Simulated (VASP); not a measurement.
# CeCr3 (Fm-3m) in VASP: single point with r2SCAN

Aim: the single point of CeCr3 with r2SCAN.

Program: VASP 6.6.1. These are calculated values, not measurements. Logs are shortened: lines on timing, memory, paths and dates and some standing lists are left out, and cuts for length are marked.

## (1) The crystal as given

The structure is cubic, space group Fm-3m (No. 225). Conventional cell: a = 7.041 Å, b = 7.041 Å, c = 7.041 Å, α = 90.00°, β = 90.00°, γ = 90.00°. Around Cr (site symmetry -43m) lie 4 Cr at 3.05 Å and 4 Ce at 3.05 Å. Around Cr (site symmetry m-3m) lie 8 Cr at 3.05 Å. Ce (site symmetry m-3m) is surrounded by 8 Cr at 3.05 Å.

The cell was built by a generator and needn't be a form met in nature.

## (2) Single point, r2SCAN

The input, POSCAR:

```
CeCr3
1.0
    0.0000000000      3.5206676500      3.5206676500
    3.5206676500      0.0000000000      3.5206676500
    3.5206676500      3.5206676500      0.0000000000
Cr Ce
3 1
Direct
    0.2500000000      0.2500000000      0.2500000000
    0.7500000000      0.7500000000      0.7500000000
    0.5000000000      0.5000000000      0.5000000000
    0.0000000000      0.0000000000      0.0000000000
```

The input, INCAR.step1:

```
SYSTEM = CeCr3
ALGO = Normal
EDIFF = 1E-4
ENCUT = 520
GGA = PE
ISMEAR = -5
LASPH = .True.
LCHARG = .False.
LMAXMIX = 6
LREAL = .False.
LWAVE = .True.
NBANDS = 32
NELM = 100
PREC = Accurate
SIGMA = 0.0438
```

The input, INCAR.step2:

```
SYSTEM = CeCr3
ALGO = Normal
EDIFF = 1E-6
ENCUT = 520
ISIF = 2
ISMEAR = 0
ISTART = 1
LASPH = .True.
LCHARG = .False.
LMAXMIX = 6
LMIXTAU = .True.
LORBIT = 11
LREAL = .False.
LWAVE = .False.
METAGGA = R2SCAN
NBANDS = 32
NELM = 100
PREC = Accurate
SIGMA = 0.0438
```

The input, KPOINTS:

```
k-points
0
Gamma
  6 6 6
  0 0 0
```

Potentials or basis: VASP PAW PBE potentials, release 64 (Cr_pv, Ce).

Started as:

```sh
$ cat potpaw_PBE.64/Cr_pv/POTCAR potpaw_PBE.64/Ce/POTCAR > POTCAR
$ cp INCAR.step1 INCAR
$ mpirun -np 1 vasp_std > vasp.out
$ cp INCAR.step2 INCAR
$ mpirun -np 1 vasp_std > vasp.out
```

OUTCAR:

```text
SYSTEM = CeCr3
   EDIFF = 1E-6
   ENCUT = 520
   ISIF = 2
   ISMEAR = 0
   ISTART = 1
   LASPH = .True.
   LORBIT = 11
   LREAL = .False.
   METAGGA = R2SCAN
   NELM = 100
   PREC = Accurate

 ion  position               nearest neighbor table
   1  0.250  0.250  0.250-   4 3.05   4 3.05   4 3.05   3 3.05   4 3.05   3 3.05   3 3.05   3 3.05

   2  0.750  0.750  0.750-   3 3.05   3 3.05   3 3.05   3 3.05   4 3.05   4 3.05   4 3.05   4 3.05

   3  0.500  0.500  0.500-   1 3.05   1 3.05   1 3.05   1 3.05   2 3.05   2 3.05   2 3.05   2 3.05

   4  0.000  0.000  0.000-   2 3.05   2 3.05   2 3.05   1 3.05   2 3.05   1 3.05   1 3.05   1 3.05

  LATTYP: Found a face centered cubic cell.
 ALAT       =     7.0413353000

  Lattice vectors:

 A1 = (   0.0000000000,   3.5206676500,   3.5206676500)
 A2 = (   3.5206676500,   0.0000000000,   3.5206676500)
 A3 = (   3.5206676500,   3.5206676500,   0.0000000000)

Analysis of symmetry for initial positions (statically):
=====================================================================
 Subroutine PRICEL returns:
 Original cell was already a primitive cell.

 Routine SETGRP: Setting up the symmetry group for a
 face centered cubic supercell.

 Subroutine GETGRP returns: Found 48 space group operations
 (whereof 48 operations were pure point group operations)
 out of a pool of 48 trial point group operations.

The static configuration has the point symmetry O_h .

Analysis of symmetry for dynamics (positions and initial velocities):
=====================================================================
 Subroutine PRICEL returns:
 Original cell was already a primitive cell.

 Routine SETGRP: Setting up the symmetry group for a
 face centered cubic supercell.

 Subroutine GETGRP returns: Found 48 space group operations
 (whereof 48 operations were pure point group operations)
 out of a pool of 48 trial point group operations.

The dynamic configuration has the point symmetry O_h .

 Subroutine INISYM returns: Found 48 space group operations
 (whereof 48 operations are pure point group operations),
 and found     1 'primitive' translations

----------------------------------------------------------------------------------------

                                     Primitive cell

  volume of cell :      87.2781

  direct lattice vectors                    reciprocal lattice vectors
     0.000000000  3.520667650  3.520667650    -0.142018517  0.142018517  0.142018517
     3.520667650  0.000000000  3.520667650     0.142018517 -0.142018517  0.142018517
     3.520667650  3.520667650  0.000000000     0.142018517  0.142018517 -0.142018517

  length of vectors
     4.978975939  4.978975939  4.978975939     0.245983288  0.245983288  0.245983288

  position of ions in fractional coordinates (direct lattice)
     0.250000000  0.250000000  0.250000000
     0.750000000  0.750000000  0.750000000
     0.500000000  0.500000000  0.500000000
     0.000000000  0.000000000  0.000000000

  ion indices of the primitive-cell ions
   primitive index   ion index
                 1           1
                 2           2
                 3           3
                 4           4

----------------------------------------------------------------------------------------

 KPOINTS: k-points

Automatic generation of k-mesh.
 Grid dimensions read from file:
 generate k-points for:    6    6    6

 Generating k-lattice:

  Cartesian coordinates                     Fractional coordinates (reciprocal lattice)
    -0.023669753  0.023669753  0.023669753     0.166666667  0.000000000  0.000000000
     0.023669753 -0.023669753  0.023669753     0.000000000  0.166666667  0.000000000
     0.023669753  0.023669753 -0.023669753     0.000000000  0.000000000  0.166666667

  Length of vectors
     0.040997215  0.040997215  0.040997215

  Shift w.r.t. Gamma in fractional coordinates (k-lattice)
     0.000000000  0.000000000  0.000000000

 Subroutine IBZKPT returns following result:
 ===========================================

 Found     16 irreducible k-points:

 Following reciprocal coordinates:
            Coordinates               Weight
  0.000000  0.000000  0.000000      1.000000
  0.166667  0.000000  0.000000      8.000000
  0.333333  0.000000  0.000000      8.000000
  0.500000  0.000000  0.000000      4.000000
  0.166667  0.166667  0.000000      6.000000
  0.333333  0.166667  0.000000     24.000000
[... 8 lines left out ...]
 -0.333333  0.333333  0.166667     24.000000
 -0.333333  0.500000  0.166667     12.000000
   k-points           NKPTS =     16   k-points in BZ     NKDIM =     16   number of bands    NBANDS=     32
   number of dos      NEDOS =    301   number of ions     NIONS =      4
   total plane-waves  NPLWV =  64000
   dimension x,y,z NGX =    40 NGY =   40 NGZ =   40
   dimension x,y,z NGXF=    80 NGYF=   80 NGZF=   80
   ions per type =               3   1
   NGX,Y,Z   is equivalent  to a cutoff of  13.36, 13.36, 13.36 a.u.
   NGXF,Y,Z  is equivalent  to a cutoff of  26.71, 26.71, 26.71 a.u.
 SYSTEM =  CeCr3
   PREC   = accura    normal or accurate (medium, high low for compatibility)
   ISTART =      1    job   : 0-new  1-cont  2-samecut
   ICHARG =      0    charge: 1-file 2-atom 10-const
   ISPIN  =      1    spin polarized calculation?
   LNONCOLLINEAR =      F non collinear calculations
   LSORBIT =      F    spin-orbit coupling
   LASPH  =      T    aspherical Exc in radial PAW
   ENCUT  =  520.0 eV  38.22 Ry    6.18 a.u.   9.26  9.26  9.26*2*pi/ulx,y,z
   NELM   =    100;   NELMIN=  2; NELMDL=  0     # of ELM steps
   EDIFF  = 0.1E-05   stopping-criterion for ELM
   LREAL  =      F    real-space projection
   EDIFFG = 0.1E-04   stopping-criterion for IOM
   NSW    =      0    number of steps for IOM
   IBRION =     -1    ionic relax: 0-MD 1-quasi-New 2-CG
   NFREE  =      0    steps in history (QN), initial steepest desc. (CG)
   ISIF   =      2    stress and relaxation
   ISYM   =      2    0-nonsym 1-usesym 2-fastsym
   POTIM  = 0.5000    time-step for ionic-motion
   TEBEG  =    0.0;   TEEND  =   0.0 temperature during run
   PSTRESS=    0.0 pullay stress
   NELECT =      48.0000    total number of electrons
   NUPDOWN=      -1.0000    fix difference up-down
   EMIN   =  10.00;   EMAX   =-10.00  energy-range for DOS
   EFERMI =   0.00;   METHOD = LEGACY
   ISMEAR =     0;   SIGMA  =   0.04  broadening in eV -4-tet -1-fermi 0-gaus
   EFERMI_NEDOS =   21; number of points for ismear=-14 and -15
   IALGO  =     38    algorithm
   IMIX   =      4    mixing-type and parameters
     AMIX     =   0.40;   BMIX     =  1.00
     AMIX_MAG =   1.60;   BMIX_MAG =  1.00
  volume/ion in A,a.u.               =      21.82       147.25
  Fermi-wavevector in a.u.,A,eV,Ry     =   1.341282  2.534656 24.477403  1.799038
  Thomas-Fermi vector in A             =   2.469528
   LORBIT       =     11    0 simple, 1 ext, 2 COOP (PROOUT), +10 PAW based schemes
   METAGGA = R2SCAN    functional components
   LHFCALC =     F    Hartree Fock is set to
   AEXX    =    0.0000 exact exchange contribution
   IVDW    =     0    specifies the selected vdW correction
   LEPSILON=     F    determine dielectric tensor
   LRPA    =     F    only Hartree local field effects (RPA)
 non-spin polarized calculation
 Gauss-broadening in eV      SIGMA  =   0.04
  energy-cutoff  :      520.00
  volume of cell :       87.28
 maximum number of plane-waves:      2397
 NGX is ok and might be reduce to    40

 number of electron      47.9999974 magnetization

 Free energy of the ion-electron system (eV)
  ---------------------------------------------------
  ext. energy  EPLUGINS =         0.00000000
  ---------------------------------------------------
  free energy    TOTEN  =       -69.19378427 eV

  energy without entropy =      -69.18322181  energy(sigma->0) =      -69.18850304

 E-fermi :   6.0281     XC(G=0): -11.7442

 val. band max:        6.0272353775   @ k =   0.3333   0.3333   0.0000
 cond. band min:       6.0293238666   @ k =  -0.3333   0.1667   0.0000
 fundamental gap:      0.0020884892
 Fermi energy:         6.0280588079

 k-point     1 :       0.0000    0.0000    0.0000
  band No.  band energies     occupation
      1     -38.6565      2.00000
      2     -38.6565      2.00000
      3     -38.6564      2.00000
      4     -38.3658      2.00000
      5     -38.3658      2.00000
      6     -38.3657      2.00000
[... 24 lines left out ...]
     31       6.7428      0.00000
     32       6.8159      0.00000

 k-point     2 :       0.1667    0.0000    0.0000
  band No.  band energies     occupation
      1     -38.6568      2.00000
      2     -38.6567      2.00000
      3     -38.6564      2.00000
      4     -38.3647      2.00000
      5     -38.3646      2.00000
      6     -38.3640      2.00000
[... 24 lines left out ...]
     31       6.7246      0.00000
     32       6.7440      0.00000
[... 453 lines left out ...]
     31       6.8042      0.00000
     32       6.8349      0.00000

 k-point    16 :      -0.3333    0.5000    0.1667
  band No.  band energies     occupation
      1     -38.6592      2.00000
      2     -38.6578      2.00000
      3     -38.6551      2.00000
      4     -38.3688      2.00000
      5     -38.3631      2.00000
      6     -38.3593      2.00000
[... 24 lines left out ...]
     31       6.8236      0.00000
     32       6.8827      0.00000

------------------------ aborting loop because EDIFF is reached ----------------------------------------

  FORCE on cell =-STRESS in cart. coord.  units (eV):
  Direction    XX          YY          ZZ          XY          YZ          ZX
  --------------------------------------------------------------------------------------
  -------------------------------------------------------------------------------------
  Total      -15.5882958    -15.5882958    -15.5882958     -0.0000000     -0.0000000      0.0000000
  in kB     -286.1568426   -286.1568426   -286.1568426     -0.0000000     -0.0000000      0.0000000
  external PRESSURE =    -286.1568426 kB  Pullay stress =       0.0000000 kB

 VOLUME and BASIS-vectors are now :
 -----------------------------------------------------------------------------
  energy-cutoff  :      520.00
  volume of cell :       87.28
      direct lattice vectors                 reciprocal lattice vectors
     0.000000000  3.520667650  3.520667650    -0.142018517  0.142018517  0.142018517
     3.520667650  0.000000000  3.520667650     0.142018517 -0.142018517  0.142018517
     3.520667650  3.520667650  0.000000000     0.142018517  0.142018517 -0.142018517

 POSITION                                       TOTAL-FORCE (eV/Angst)
 -----------------------------------------------------------------------------------
      1.76033      1.76033      1.76033        -0.000000     -0.000000     -0.000000
      5.28100      5.28100      5.28100         0.000000      0.000000      0.000000
      3.52067      3.52067      3.52067         0.000000      0.000000     -0.000000
      0.00000      0.00000      0.00000         0.000000      0.000000     -0.000000
 -----------------------------------------------------------------------------------
    total drift:                               -0.000000     -0.000000      0.000000

  FREE ENERGIE OF THE ION-ELECTRON SYSTEM (eV)
  ---------------------------------------------------
  free  energy   TOTEN  =       -69.1937842715 eV

  energy  without entropy=      -69.1832218103  energy(sigma->0) =      -69.18850304

 total charge

# of ion       s       p       d       f       tot
--------------------------------------------------
    1        0.600   6.130   4.004   0.000  10.735
    2        0.600   6.130   4.004   0.000  10.735
    3        0.619   6.169   3.852   0.000  10.640
    4        2.107   5.677   1.009   0.893   9.686
--------------------------------------------------
tot          3.927  24.106  12.869   0.893  41.795
```

Run time: 7.5 min. Hardware: 1 thread of AMD EPYC 7R43 (Zen 3), shared host; peak memory 0.25 GiB.

Results:

- Free energy: -69.1938 eV
- Pressure: -28.6 GPa
- Band gap on the k mesh: none (metal or under the smearing width)
- Valence electrons inside the program's atomic spheres: Cr 10.73, 10.64; Ce 9.69

Caveat: the pressure on the cell as given is tens of GPa; the PAW data sets were made with another functional, which shifts forces and pressure a little; without U or exact exchange the f levels are misplaced, which can close gaps and shift moments and volumes. Spin polarisation is off, so any magnetic state and its effect on volume and gap are missing.
